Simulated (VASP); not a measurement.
# Ca3TiF6 (Fm-3m) in VASP: single point with r2SCAN

Aim: the single point of Ca3TiF6 with r2SCAN.

Program: VASP 6.6.1. These are calculated values, not measurements. Logs are shortened: lines on timing, memory, paths and dates and some standing lists are left out, and cuts for length are marked.

**1. The structure**

Symmetry: Fm-3m, No. 225, cubic system. The conventional cell has a = 8.178 Å, b = 8.178 Å, c = 8.178 Å, α = 90.00°, β = 90.00°, γ = 90.00°. Around Ca (site symmetry m-3m) lie 6 F at 2.32 Å. Around Ca (site symmetry -43m) lie 12 F at 2.90 Å. Around Ti (site symmetry m-3m) lie 6 F at 1.77 Å. Around F (site symmetry 4mm) lie 1 Ti at 1.77 Å.

The cell was built by a generator and needn't be a form met in nature.

**2. Single point, r2SCAN**

POSCAR

```
Ca3TiF6
1.0
    0.0000000000      4.0887989700      4.0887989700
    4.0887989700      0.0000000000      4.0887989700
    4.0887989700      4.0887989700      0.0000000000
Ca Ti F
3 1 6
Direct
    0.0000000000      0.0000000000      0.0000000000
    0.2500000000      0.2500000000      0.2500000000
    0.7500000000      0.7500000000      0.7500000000
    0.5000000000      0.5000000000      0.5000000000
    0.2838000000      0.2838000000      0.7162000000
    0.7162000000      0.7162000000      0.2838000000
    0.7162000000      0.2838000000      0.2838000000
    0.2838000000      0.7162000000      0.7162000000
    0.2838000000      0.7162000000      0.2838000000
    0.7162000000      0.2838000000      0.7162000000
```

INCAR.step1

```
SYSTEM = Ca3TiF6
ALGO     = Normal         ! electronic algorithm
EDIFF    = 1E-4           ! SCF threshold, eV
ENCUT    = 520            ! plane-wave cutoff, eV
GGA      = PE             ! functional
ISMEAR   = -1             ! smearing method
LASPH    = .True.         ! aspherical terms in the spheres
LCHARG   = .False.        ! write CHGCAR
LREAL    = .False.        ! projectors in reciprocal space
LWAVE    = .True.         ! write WAVECAR
NBANDS   = 53             ! bands
NELM     = 100            ! most SCF steps
PREC     = Accurate       ! precision mode
SIGMA    = 0.1            ! smearing width, eV
```

INCAR.step2

```
SYSTEM = Ca3TiF6
ALGO     = Normal         ! electronic algorithm
EDIFF    = 1E-7           ! SCF threshold, eV
ENCUT    = 520            ! plane-wave cutoff, eV
ISIF     = 2              ! what is computed and relaxed
ISMEAR   = -1             ! smearing method
ISTART   = 1            
LASPH    = .True.         ! aspherical terms in the spheres
LCHARG   = .True.         ! write CHGCAR
LELF     = .True.         ! ELF
LMIXTAU  = .True.       
LREAL    = .False.        ! projectors in reciprocal space
LVHAR    = .True.       
LWAVE    = .False.        ! write WAVECAR
METAGGA  = R2SCAN         ! meta-GGA
NBANDS   = 53             ! bands
NELM     = 100            ! most SCF steps
PREC     = Accurate       ! precision mode
SIGMA    = 0.1            ! smearing width, eV
```

KPOINTS

```
k-points
0
Gamma
  7 7 7
  0 0 0
```

Potentials or basis: VASP PAW PBE potentials, release 64 (Ca_sv, Ti_sv, F).

Launch:

```console
> cat potpaw_PBE.64/Ca_sv/POTCAR potpaw_PBE.64/Ti_sv/POTCAR potpaw_PBE.64/F/POTCAR > POTCAR
> cp INCAR.step1 INCAR
> mpirun -np 1 vasp_std > vasp.out
> cp INCAR.step2 INCAR
> mpirun -np 1 vasp_std > vasp.out
```

OUTCAR:

```text
SYSTEM = Ca3TiF6
   EDIFF = 1E-7
   ENCUT = 520
   ISIF = 2
   ISMEAR = -1
   ISTART = 1
   LASPH = .True.
   LREAL = .False.
   METAGGA = R2SCAN
   NELM = 100
   PREC = Accurate

 ion  position               nearest neighbor table
   1  0.000  0.000  0.000-   5 2.32   6 2.32   7 2.32   8 2.32   9 2.32  10 2.32
   2  0.250  0.250  0.250-
   3  0.750  0.750  0.750-
   4  0.500  0.500  0.500-   5 1.77   6 1.77   7 1.77   8 1.77   9 1.77  10 1.77
   5  0.284  0.284  0.716-   4 1.77   1 2.32
   6  0.716  0.716  0.284-   4 1.77   1 2.32
   7  0.716  0.284  0.284-   4 1.77   1 2.32
   8  0.284  0.716  0.716-   4 1.77   1 2.32
   9  0.284  0.716  0.284-   4 1.77   1 2.32
  10  0.716  0.284  0.716-   4 1.77   1 2.32

  LATTYP: Found a face centered cubic cell.
 ALAT       =     8.1775979400

  Lattice vectors:

 A1 = (   0.0000000000,   4.0887989700,   4.0887989700)
 A2 = (   4.0887989700,   0.0000000000,   4.0887989700)
 A3 = (   4.0887989700,   4.0887989700,   0.0000000000)

Analysis of symmetry for initial positions (statically):
=====================================================================
 Subroutine PRICEL returns:
 Original cell was already a primitive cell.

 Routine SETGRP: Setting up the symmetry group for a
 face centered cubic supercell.

 Subroutine GETGRP returns: Found 48 space group operations
 (whereof 48 operations were pure point group operations)
 out of a pool of 48 trial point group operations.

The static configuration has the point symmetry O_h .

Analysis of symmetry for dynamics (positions and initial velocities):
=====================================================================
 Subroutine PRICEL returns:
 Original cell was already a primitive cell.

 Routine SETGRP: Setting up the symmetry group for a
 face centered cubic supercell.

 Subroutine GETGRP returns: Found 48 space group operations
 (whereof 48 operations were pure point group operations)
 out of a pool of 48 trial point group operations.

The dynamic configuration has the point symmetry O_h .

 Subroutine INISYM returns: Found 48 space group operations
 (whereof 48 operations are pure point group operations),
 and found     1 'primitive' translations

[... 111 lines left out ...]
   ISIF   =      2    stress and relaxation
   ISYM   =      2    0-nonsym 1-usesym 2-fastsym
   POTIM  = 0.5000    time-step for ionic-motion
   TEBEG  =    0.0;   TEEND  =   0.0 temperature during run
   PSTRESS=    0.0 pullay stress
   NELECT =      84.0000    total number of electrons
   NUPDOWN=      -1.0000    fix difference up-down
   EMIN   =  10.00;   EMAX   =-10.00  energy-range for DOS
   EFERMI =   0.00;   METHOD = LEGACY
   ISMEAR =    -1;   SIGMA  =   0.10  broadening in eV -4-tet -1-fermi 0-gaus
   EFERMI_NEDOS =   21; number of points for ismear=-14 and -15
   IALGO  =     38    algorithm
   IMIX   =      4    mixing-type and parameters
     AMIX     =   0.40;   BMIX     =  1.00
     AMIX_MAG =   1.60;   BMIX_MAG =  1.00
  volume/ion in A,a.u.               =      13.67        92.26
  Fermi-wavevector in a.u.,A,eV,Ry     =   1.391753  2.630032 26.354164  1.936976
  Thomas-Fermi vector in A             =   2.515562
   LORBIT       =      0    0 simple, 1 ext, 2 COOP (PROOUT), +10 PAW based schemes
   METAGGA = R2SCAN    functional components
   LHFCALC =     F    Hartree Fock is set to
   AEXX    =    0.0000 exact exchange contribution
   IVDW    =     0    specifies the selected vdW correction
   LEPSILON=     F    determine dielectric tensor
   LRPA    =     F    only Hartree local field effects (RPA)
 non-spin polarized calculation
  energy-cutoff  :      520.00
  volume of cell :      136.72
 maximum number of plane-waves:      3695
 NGX is ok and might be reduce to    48
   NGX = 21   NGY = 21   NGZ = 21

 number of electron      83.9999998 magnetization

 Free energy of the ion-electron system (eV)
  ---------------------------------------------------
  ext. energy  EPLUGINS =         0.00000000
  ---------------------------------------------------
  free energy    TOTEN  =       -77.03611857 eV

  energy without entropy =      -76.76666867  energy(sigma->0) =      -76.90139362

 E-fermi :   7.4420     XC(G=0): -10.6454

 val. band max:        7.4389418166   @ k =   0.2857   0.0000   0.0000
 cond. band min:       7.4568944893   @ k =  -0.4286   0.1429   0.0000
 fundamental gap:      0.0179526726
 Fermi energy:         7.4420180894

 k-point     1 :       0.0000    0.0000    0.0000
  band No.  band energies     occupation
      1     -53.8675      2.00000
      2     -38.0155      2.00000
      3     -38.0060      2.00000
      4     -37.1221      2.00000
      5     -29.9241      2.00000
      6     -29.9241      2.00000
[... 1109 lines left out ...]
     52       8.9996      0.00000
     53       9.3571      0.00000

------------------------ aborting loop because EDIFF is reached ----------------------------------------

  FORCE on cell =-STRESS in cart. coord.  units (eV):
  Direction    XX          YY          ZZ          XY          YZ          ZX
  --------------------------------------------------------------------------------------
  -------------------------------------------------------------------------------------
  Total       24.6433001     24.6433001     24.6433001     -0.0000000      0.0000000      0.0000000
  in kB      288.7966675    288.7966675    288.7966675     -0.0000000      0.0000000      0.0000000
  external PRESSURE =     288.7966675 kB  Pullay stress =       0.0000000 kB

 VOLUME and BASIS-vectors are now :
 -----------------------------------------------------------------------------
  energy-cutoff  :      520.00
  volume of cell :      136.72
      direct lattice vectors                 reciprocal lattice vectors
     0.000000000  4.088798970  4.088798970    -0.122285298  0.122285298  0.122285298
     4.088798970  0.000000000  4.088798970     0.122285298 -0.122285298  0.122285298
     4.088798970  4.088798970  0.000000000     0.122285298  0.122285298 -0.122285298

 POSITION                                       TOTAL-FORCE (eV/Angst)
 -----------------------------------------------------------------------------------
      0.00000      0.00000      0.00000        -0.000000      0.000000      0.000000
      2.04440      2.04440      2.04440         0.000000      0.000000      0.000000
      6.13320      6.13320      6.13320         0.000000     -0.000000     -0.000000
      4.08880      4.08880      4.08880         0.000000      0.000000      0.000000
      4.08880      4.08880      2.32080         0.000000      0.000000     -5.059385
      4.08880      4.08880      5.85680         0.000000      0.000000      5.059385
      2.32080      4.08880      4.08880        -5.059385      0.000000      0.000000
      5.85680      4.08880      4.08880         5.059385      0.000000      0.000000
      4.08880      2.32080      4.08880         0.000000     -5.059385      0.000000
      4.08880      5.85680      4.08880         0.000000      5.059385      0.000000
 -----------------------------------------------------------------------------------
    total drift:                               -0.000000      0.000000      0.000000

  FREE ENERGIE OF THE ION-ELECTRON SYSTEM (eV)
  ---------------------------------------------------
  free  energy   TOTEN  =       -77.0361185674 eV

  energy  without entropy=      -76.7666686709  energy(sigma->0) =      -76.90139362
```

OSZICAR.step1:

```text
N       E                     dE             d eps       ncg     rms          rms(c)
DAV:   1     0.112362044272E+04    0.11236E+04   -0.44506E+04  2120   0.169E+03
DAV:   2     0.695409116293E+02   -0.10541E+04   -0.10257E+04  2481   0.511E+02
DAV:   3    -0.445951668404E+02   -0.11414E+03   -0.11278E+03  2903   0.173E+02
DAV:   4    -0.522574287619E+02   -0.76623E+01   -0.74102E+01  3248   0.379E+01
DAV:   5    -0.526492521958E+02   -0.39182E+00   -0.38558E+00  3088   0.658E+00    0.310E+01
DAV:   6    -0.511024683185E+02    0.15468E+01   -0.59944E+01  2910   0.533E+01    0.238E+01
DAV:   7    -0.478605436450E+02    0.32419E+01   -0.91576E+01  2902   0.346E+01    0.153E+01
DAV:   8    -0.469211053794E+02    0.93944E+00   -0.23801E+00  3023   0.105E+01    0.724E+00
DAV:   9    -0.469376689727E+02   -0.16564E-01   -0.17451E+00  2987   0.721E+00    0.389E+00
DAV:  10    -0.468400102076E+02    0.97659E-01   -0.17728E+00  2932   0.505E+00    0.119E+00
DAV:  11    -0.468307419577E+02    0.92682E-02   -0.21970E-01  2667   0.233E+00    0.108E+00
DAV:  12    -0.468251198189E+02    0.56221E-02   -0.11854E-01  2859   0.153E+00    0.488E-01
DAV:  13    -0.468229364904E+02    0.21833E-02   -0.53031E-03  3425   0.358E-01    0.275E-01
DAV:  14    -0.468223042116E+02    0.63228E-03   -0.73952E-04  2112   0.130E-01    0.161E-01
DAV:  15    -0.468219988573E+02    0.30535E-03   -0.96134E-04  2115   0.137E-01    0.171E-02
DAV:  16    -0.468220019337E+02   -0.30765E-05   -0.82767E-05  1446   0.459E-02
   1 F= -.46822002E+02 E0= -.46688395E+02  d E =-.267213E+00
```

Run time: 12 min. Hardware: 1 thread of Intel Xeon Platinum 8488C (Sapphire Rapids), shared host; peak memory 0.43 GiB.

Results:

| Item | Value |
| --- | --- |
| Free energy | -77.0361 eV |
| Pressure | 28.9 GPa |
| Largest force | 5.059 eV/Å |
| Band gap on the k mesh | none (metal or under the smearing width) |

Forces on the atoms (eV/Å):
```
Ca   0.000  0.000  0.000
Ca   0.000  0.000  0.000
Ca   0.000  0.000  0.000
Ti   0.000  0.000  0.000
F    0.000  0.000 -5.059
F    0.000  0.000  5.059
F   -5.059  0.000  0.000
F    5.059  0.000  0.000
F    0.000 -5.059  0.000
F    0.000  5.059  0.000
```

Caveat: the pressure on the cell as given is tens of GPa; the PAW data sets were made with another functional, which shifts forces and pressure a little; semilocal functionals often make such compounds metallic where correlation or magnetic order opens a gap, which also shifts bond lengths.
